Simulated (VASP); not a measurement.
Given:

```
CELL_PARAMETERS angstrom
      3.99212     0.00000     0.00000
      0.00000     3.99212     0.00000
      0.00000     0.00000     3.99212
ATOMIC_POSITIONS crystal
  Tl 0.00000 0.00000 0.00000
  Br 0.50000 0.50000 0.50000
```

Level of theory: r2SCAN meta-GGA, VASP's PBE PAW potentials (set 64) (plane waves; VASP). Run with 400 eV cut-off, 8×8×8 Γ-centred mesh, tetrahedra with Blöchl corrections, potentials Tl_d Br.

Unless said otherwise, spin-orbit coupling is left out, though it shifts the bands of the heavy elements here.

Problem. What does the run give for the energy per atom (σ→0), band gap (over mesh and band path) with the smallest direct gap where there is one?

Solution. 
The band gap (over mesh and band path) is 2.33 eV. The smallest direct gap (over mesh and band path) is 2.33 eV and the energy per atom (σ→0) comes out as -34.190 eV/atom.

The compound is TlBr in the CsCl type structure. It was relaxed first.
